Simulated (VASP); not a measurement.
The cell holds one Ca (fcc) (111) slab, with vacuum along c, ions free to move until forces fall under 0.03 eV/Å, no reconstruction beyond this cell, dipole correction on.

```yaml
crystal:
  lattice:
    - [3.94043, 0.00000, 0.00000]
    - [-1.97021, 3.41251, 0.00000]
    - [0.00000, 0.00000, 24.63216]
  atoms:
    - { symbol: Ca, position: [0.33333, 0.66667, 0.37298] }
    - { symbol: Ca, position: [0.00000, 0.00000, 0.50000] }
    - { symbol: Ca, position: [0.66667, 0.33333, 0.62702] }
```

Method: r2SCAN meta-GGA, VASP's PBE PAW potentials (set 64) (plane waves; VASP 6.6.1). Settings: 400 eV cut-off, 8×8×1 Γ-centred mesh, first-order Methfessel-Paxton smearing of 0.10 eV, potentials Ca_sv.

```yaml
surface_energy: 0.49 J/m² (rough, from a slab of only three layers)
work_function: 3.03 eV
band gap (on the k-mesh): none (metal, semimetal or under 0.01 eV)
```

The cell is a thin slab with vacuum, built from Ca (fcc): (111) face.
